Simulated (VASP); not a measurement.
# CsRb3P6 (a cell with a defect) in VASP: single point with PBE

Aim: the single point of CsRb3P6 (a cell with a defect) with PBE.

Everything below comes from runs of VASP 6.6.1. Logs are shortened: lines on timing, memory, paths and dates and some standing lists are left out, and cuts for length are marked.

### 1 Starting point

The cell holds a defect, 10 atoms: a = 6.622 Å, b = 6.596 Å, c = 8.597 Å, α = 70.38°, β = 68.94°, γ = 94.27°.

The cell was built by a generator and needn't be a form met in nature.

### 2 Single point, PBE

INCAR reads:

```
SYSTEM = CsRb3P6
ALGO = Fast ; EDIFF = 1E-6
ENCUT = 520 ; GGA = PE
ISIF = 2 ; ISMEAR = -1
LASPH = .True. ; LCHARG = .True.
LELF = .True. ; LREAL = .False.
LVHAR = .True. ; LWAVE = .False.
NBANDS = 44 ; NELM = 100
PREC = Accurate ; SIGMA = 0.1
```

KPOINTS reads:

```
Automatic mesh
0
Gamma
  3 3 3
  0 0 0.5
```

POSCAR reads:

```
CsRb3P6
1.0
   -4.8526360000      0.0105290000      4.5052880000
    4.8346580000     -0.0737560000      4.4860500000
   -0.0729350000      7.3593020000      4.4443390000
Cs Rb P
1 3 6
Direct
    0.7212420000      0.3080800000      0.9906800000
    0.2659160000      0.7216870000      0.0015800000
    0.7522600000      0.2540550000      0.4951810000
    0.2297520000      0.7464190000      0.5245500000
    0.1383580000      0.1294270000      0.1200050000
    0.2824340000      0.2620330000      0.8478580000
    0.8677890000      0.8598120000      0.8764020000
    0.7334960000      0.7248300000      0.1516580000
    0.8357370000      0.8471830000      0.2987330000
    0.1401350000      0.1342260000      0.7091280000
```

Potentials or basis: VASP PAW PBE potentials, release 64 (Cs_sv, Rb_sv, P).

Launch:

```
$ cat potpaw_PBE.64/Cs_sv/POTCAR potpaw_PBE.64/Rb_sv/POTCAR potpaw_PBE.64/P/POTCAR > POTCAR
$ mpirun -np 1 vasp_std > vasp.out
```

OUTCAR:

```text
SYSTEM = CsRb3P6
   EDIFF = 1E-6
   ENCUT = 520
   GGA = PE
   ISIF = 2
   ISMEAR = -1
   LASPH = .True.
   LREAL = .False.
   NELM = 100
   PREC = Accurate

 ion  position               nearest neighbor table
   1  0.721  0.308  0.991-   4 4.10   2 4.21   3 4.31   3 4.33   2 4.41
   2  0.266  0.722  0.002-   5 3.25   7 3.27   8 3.29   6 3.34  10 3.42   9 3.44   5 3.64   6 3.69
                             7 3.69   8 3.76   4 4.14   1 4.21   3 4.29   1 4.41   3 4.43   4 4.47
   3  0.752  0.254  0.495-   6 3.50   8 3.54   9 3.60   9 3.61  10 3.65  10 3.69   5 3.71   7 3.80
                             2 4.29   1 4.31   1 4.33   2 4.43   4 4.49   4 4.51   4 4.78   4 4.92
   4  0.230  0.746  0.525-  10 3.42   7 3.47   6 3.60   9 3.67  10 3.72   9 3.75   8 3.76   5 3.83
                             1 4.10   2 4.14   2 4.47   3 4.49   3 4.51   3 4.78   3 4.92
   5  0.138  0.129  0.120-   6 2.01   9 2.27   2 3.25   2 3.64   3 3.71   4 3.83
   6  0.282  0.262  0.848-   5 2.01  10 2.09   2 3.34   3 3.50   4 3.60   2 3.69
   7  0.868  0.860  0.876-   8 2.03  10 2.12   2 3.27   4 3.47   2 3.69   3 3.80
   8  0.733  0.725  0.152-   9 1.98   7 2.03   2 3.29   3 3.54   4 3.76   2 3.76
   9  0.836  0.847  0.299-   8 1.98   5 2.27   2 3.44   3 3.60   3 3.61   4 3.67   4 3.75
  10  0.140  0.134  0.709-   6 2.09   7 2.12   2 3.42   4 3.42   3 3.65   3 3.69   4 3.72

  LATTYP: Found a triclinic cell.
 ALAT       =     6.6216166433
 B/A-ratio  =     1.4630384512
 C/A-ratio  =     1.2983970764
 COS(alpha) =     0.0169567380
 COS(beta)  =     0.3592956862
 COS(gamma) =     0.7341834077

  Lattice vectors:

 A1 = (   4.8526360000,  -0.0105290000,  -4.5052880000)
 A2 = (   9.6872940000,  -0.0842850000,  -0.0192380000)
 A3 = (   0.0729350000,  -7.3593020000,  -4.4443390000)

Analysis of symmetry for initial positions (statically):
=====================================================================
 Subroutine PRICEL returns:
 Original cell was already a primitive cell.

 Routine SETGRP: Setting up the symmetry group for a
 triclinic supercell.

 Subroutine GETGRP returns: Found  1 space group operations
 (whereof  1 operations were pure point group operations)
 out of a pool of  2 trial point group operations.

The static configuration has the point symmetry C_1 .

Analysis of symmetry for dynamics (positions and initial velocities):
=====================================================================
 Subroutine PRICEL returns:
 Original cell was already a primitive cell.

 Routine SETGRP: Setting up the symmetry group for a
 triclinic supercell.

 Subroutine GETGRP returns: Found  1 space group operations
 (whereof  1 operations were pure point group operations)
 out of a pool of  2 trial point group operations.

The dynamic configuration has the point symmetry C_1 .

 Subroutine INISYM returns: Found  1 space group operations
 (whereof  1 operations are pure point group operations),
 and found     1 'primitive' translations

----------------------------------------------------------------------------------------

                                     Primitive cell

  volume of cell :     321.8395

  direct lattice vectors                    reciprocal lattice vectors
    -4.852636000  0.010529000  4.505288000    -0.103598210 -0.067779284  0.110534387
     4.834658000 -0.073756000  4.486050000     0.102874206 -0.065989936  0.110959807
    -0.072935000  7.359302000  4.444339000     0.001179239  0.135318063  0.000953913

  length of vectors
     6.621616643  6.595756403  8.597487691     0.165965271  0.165075294  0.135326564

  position of ions in fractional coordinates (direct lattice)
     0.721242000  0.308080000  0.990680000
     0.265916000  0.721687000  0.001580000
     0.752260000  0.254055000  0.495181000
     0.229752000  0.746419000  0.524550000
     0.138358000  0.129427000  0.120005000
     0.282434000  0.262033000  0.847858000
     0.867789000  0.859812000  0.876402000
     0.733496000  0.724830000  0.151658000
     0.835737000  0.847183000  0.298733000
     0.140135000  0.134226000  0.709128000

  ion indices of the primitive-cell ions
   primitive index   ion index
                 1           1
                 2           2
                 3           3
                 4           4
                 5           5
                 6           6
                 7           7
                 8           8
                 9           9
                10          10

----------------------------------------------------------------------------------------

 KPOINTS: Automatic mesh

Automatic generation of k-mesh.
 Grid dimensions read from file:
 generate k-points for:    3    3    3

 Generating k-lattice:

  Cartesian coordinates                     Fractional coordinates (reciprocal lattice)
    -0.034532737 -0.022593095  0.036844796     0.333333333  0.000000000  0.000000000
     0.034291402 -0.021996645  0.036986602     0.000000000  0.333333333  0.000000000
     0.000393080  0.045106021  0.000317971    -0.000000000  0.000000000  0.333333333

  Length of vectors
     0.055321757  0.055025098  0.045108855

  Shift w.r.t. Gamma in fractional coordinates (k-lattice)
     0.000000000  0.000000000  0.500000000

 Subroutine IBZKPT returns following result:
 ===========================================

 Found     14 irreducible k-points:

 Following reciprocal coordinates:
            Coordinates               Weight
  0.000000  0.000000  0.166667      2.000000
  0.333333  0.000000  0.166667      2.000000
 -0.333333 -0.000000  0.166667      2.000000
 -0.000000  0.333333  0.166667      2.000000
  0.333333  0.333333  0.166667      2.000000
 -0.333333  0.333333  0.166667      2.000000
 -0.000000 -0.333333  0.166667      2.000000
  0.333333 -0.333333  0.166667      2.000000
 -0.333333 -0.333333  0.166667      2.000000
  0.000000  0.000000  0.500000      1.000000
  0.333333  0.000000  0.500000      2.000000
  0.000000  0.333333  0.500000      2.000000
  0.333333  0.333333  0.500000      2.000000
 -0.333333  0.333333  0.500000      2.000000
   k-points           NKPTS =     14   k-points in BZ     NKDIM =     14   number of bands    NBANDS=     44
   number of dos      NEDOS =    301   number of ions     NIONS =     10
   total plane-waves  NPLWV = 160000
   dimension x,y,z NGX =    50 NGY =   50 NGZ =   64
   dimension x,y,z NGXF=   100 NGYF=  100 NGZF=  128
   ions per type =               1   3   6
   NGX,Y,Z   is equivalent  to a cutoff of  12.55, 12.60, 12.38 a.u.
   NGXF,Y,Z  is equivalent  to a cutoff of  25.11, 25.20, 24.75 a.u.
 SYSTEM =  CsRb3P6
   PREC   = accura    normal or accurate (medium, high low for compatibility)
   ISTART =      0    job   : 0-new  1-cont  2-samecut
   ICHARG =      2    charge: 1-file 2-atom 10-const
   ISPIN  =      1    spin polarized calculation?
   LNONCOLLINEAR =      F non collinear calculations
   LSORBIT =      F    spin-orbit coupling
   LASPH  =      T    aspherical Exc in radial PAW
   ENCUT  =  520.0 eV  38.22 Ry    6.18 a.u.  12.31 12.26 15.99*2*pi/ulx,y,z
   NELM   =    100;   NELMIN=  2; NELMDL= -5     # of ELM steps
   EDIFF  = 0.1E-05   stopping-criterion for ELM
   LREAL  =      F    real-space projection
   EDIFFG = 0.1E-04   stopping-criterion for IOM
   NSW    =      0    number of steps for IOM
   IBRION =     -1    ionic relax: 0-MD 1-quasi-New 2-CG
   NFREE  =      0    steps in history (QN), initial steepest desc. (CG)
   ISIF   =      2    stress and relaxation
   ISYM   =      2    0-nonsym 1-usesym 2-fastsym
   POTIM  = 0.5000    time-step for ionic-motion
   TEBEG  =    0.0;   TEEND  =   0.0 temperature during run
   PSTRESS=    0.0 pullay stress
   NELECT =      66.0000    total number of electrons
   NUPDOWN=      -1.0000    fix difference up-down
   EMIN   =  10.00;   EMAX   =-10.00  energy-range for DOS
   EFERMI =   0.00;   METHOD = LEGACY
   ISMEAR =    -1;   SIGMA  =   0.10  broadening in eV -4-tet -1-fermi 0-gaus
   EFERMI_NEDOS =   21; number of points for ismear=-14 and -15
   IALGO  =     68    algorithm
   IMIX   =      4    mixing-type and parameters
     AMIX     =   0.40;   BMIX     =  1.00
     AMIX_MAG =   1.60;   BMIX_MAG =  1.00
  volume/ion in A,a.u.               =      32.18       217.19
  Fermi-wavevector in a.u.,A,eV,Ry     =   0.965405  1.824352 12.680732  0.932008
  Thomas-Fermi vector in A             =   2.095119
   LORBIT       =      0    0 simple, 1 ext, 2 COOP (PROOUT), +10 PAW based schemes
   GGA     = PE    functional components
   LHFCALC =     F    Hartree Fock is set to
   AEXX    =    0.0000 exact exchange contribution
   IVDW    =     0    specifies the selected vdW correction
   LEPSILON=     F    determine dielectric tensor
   LRPA    =     F    only Hartree local field effects (RPA)
 non-spin polarized calculation
 RMM-DIIS sequential band-by-band and
  energy-cutoff  :      520.00
  volume of cell :      321.84
 maximum number of plane-waves:      8682
 NGX is ok and might be reduce to    50
   NGX = 25   NGY = 25   NGZ = 31

 number of electron      66.0000002 magnetization

 Free energy of the ion-electron system (eV)
  ---------------------------------------------------
  ext. energy  EPLUGINS =         0.00000000
  ---------------------------------------------------
  free energy    TOTEN  =       -39.60487407 eV

  energy without entropy =      -39.59906715  energy(sigma->0) =      -39.60197061

 E-fermi :   3.1531     XC(G=0):  -7.8877

 val. band max:        2.7142613652   @ k =  -0.3333  -0.3333   0.1667
 cond. band min:       3.6103544292   @ k =  -0.3333  -0.3333   0.1667
 fundamental gap:      0.8960930640
 Fermi energy:         3.1530510230

 k-point     1 :       0.0000    0.0000    0.1667
  band No.  band energies     occupation
      1     -25.1169      2.00000
      2     -25.1072      2.00000
      3     -24.6303      2.00000
      4     -19.2741      2.00000
      5     -11.2818      2.00000
      6     -10.2036      2.00000
[... 36 lines left out ...]
     43       6.8639      0.00000
     44       7.3611      0.00000

 k-point     2 :       0.3333    0.0000    0.1667
  band No.  band energies     occupation
      1     -25.1148      2.00000
      2     -25.1093      2.00000
      3     -24.6302      2.00000
      4     -19.2732      2.00000
      5     -11.3206      2.00000
      6     -10.2301      2.00000
[... 36 lines left out ...]
     43       6.6636      0.00000
     44       6.7799      0.00000

 k-point     3 :      -0.3333   -0.0000    0.1667
  band No.  band energies     occupation
      1     -25.1148      2.00000
      2     -25.1093      2.00000
      3     -24.6303      2.00000
      4     -19.2733      2.00000
      5     -11.3293      2.00000
      6     -10.2253      2.00000
[... 36 lines left out ...]
     43       6.5765      0.00000
     44       7.0049      0.00000

 k-point     4 :      -0.0000    0.3333    0.1667
  band No.  band energies     occupation
      1     -25.1148      2.00000
      2     -25.1093      2.00000
      3     -24.6302      2.00000
      4     -19.2730      2.00000
      5     -11.3342      2.00000
      6     -10.2370      2.00000
[... 412 lines left out ...]
     43       6.6801      0.00000
     44       6.7780      0.00000

 k-point    13 :       0.3333    0.3333    0.5000
  band No.  band energies     occupation
      1     -25.1134      2.00000
      2     -25.1105      2.00000
      3     -24.6301      2.00000
      4     -19.2721      2.00000
      5     -11.3718      2.00000
      6     -10.2731      2.00000
[... 36 lines left out ...]
     43       6.5368      0.00000
     44       6.8295      0.00000

 k-point    14 :      -0.3333    0.3333    0.5000
  band No.  band energies     occupation
      1     -25.1149      2.00000
      2     -25.1090      2.00000
      3     -24.6302      2.00000
      4     -19.2722      2.00000
      5     -11.3613      2.00000
      6     -10.2811      2.00000
[... 36 lines left out ...]
     43       6.4036      0.00000
     44       6.7847      0.00000

------------------------ aborting loop because EDIFF is reached ----------------------------------------

  FORCE on cell =-STRESS in cart. coord.  units (eV):
  Direction    XX          YY          ZZ          XY          YZ          ZX
  --------------------------------------------------------------------------------------
  -------------------------------------------------------------------------------------
  Total        2.4571346     11.2252411     10.7889632      0.4618066      5.2943818      0.6233979
  in kB       12.2320774     55.8813577     53.7094845      2.2989599     26.3564265      3.1033919
  external PRESSURE =      40.6076399 kB  Pullay stress =       0.0000000 kB

 VOLUME and BASIS-vectors are now :
 -----------------------------------------------------------------------------
  energy-cutoff  :      520.00
  volume of cell :      321.84
      direct lattice vectors                 reciprocal lattice vectors
    -4.852636000  0.010529000  4.505288000    -0.103598210 -0.067779284  0.110534387
     4.834658000 -0.073756000  4.486050000     0.102874206 -0.065989936  0.110959807
    -0.072935000  7.359302000  4.444339000     0.001179239  0.135318063  0.000953913

 POSITION                                       TOTAL-FORCE (eV/Angst)
 -----------------------------------------------------------------------------------
     -2.08272      7.27558      9.03438        -0.131695      0.165656     -0.313396
      2.19860     -0.03880      4.44257        -0.452992      0.035510      0.101356
     -2.45829      3.63337      6.72960        -0.089422      0.005988     -0.024922
      2.45552      3.80769      6.71485        -0.067462     -0.287805     -0.070862
     -0.05442      0.87506      1.73730         0.177763      3.391365      0.312509
     -0.16555      6.22329      6.21611         0.151561     -1.732719      0.826682
     -0.11809      6.39543     11.66183         0.269679     -2.039865     -0.710342
     -0.06615      1.07036      7.23025         0.143927      0.573728     -2.896751
      0.01852      2.14478      8.89341         0.006238      0.783618      3.290923
     -0.08281      5.21026      4.38510        -0.007597     -0.895477     -0.515197
 -----------------------------------------------------------------------------------
    total drift:                                0.002142      0.000429      0.000191

  FREE ENERGIE OF THE ION-ELECTRON SYSTEM (eV)
  ---------------------------------------------------
  free  energy   TOTEN  =       -39.6048740681 eV

  energy  without entropy=      -39.5990671488  energy(sigma->0) =      -39.60197061
```

It took 3.5 min on 1 thread of AMD EPYC 9R45 (Zen 5), shared host; peak memory 0.47 GiB.

What came out:

```yaml
Free_energy: -39.6049 eV
Pressure: 4.1 GPa
Largest_force: 3.410 eV/Å
Band_gap_on_the_k_mesh: 0.90 eV, direct
```

Forces on the atoms (eV/Å):
```
Cs  -0.132  0.166 -0.313
Rb  -0.453  0.036  0.101
Rb  -0.089  0.006 -0.025
Rb  -0.067 -0.288 -0.071
P    0.178  3.391  0.313
P    0.152 -1.733  0.827
P    0.270 -2.040 -0.710
P    0.144  0.574 -2.897
P    0.006  0.784  3.291
P   -0.008 -0.895 -0.515
```

Levels at points of the mesh, in eV from the valence-band top:
```
           k point  band 30  band 31  band 32  band 33  band 34  band 35  band 36  band 37
(0.00, 0.00, 0.50)    -2.29    -1.74    -0.58    -0.41     1.36     2.03     2.07     2.41
```

Caveat: spin-orbit coupling is left out, which moves the levels of the heavy elements. PBE gaps usually lie below the measured ones, often by a third to a half.
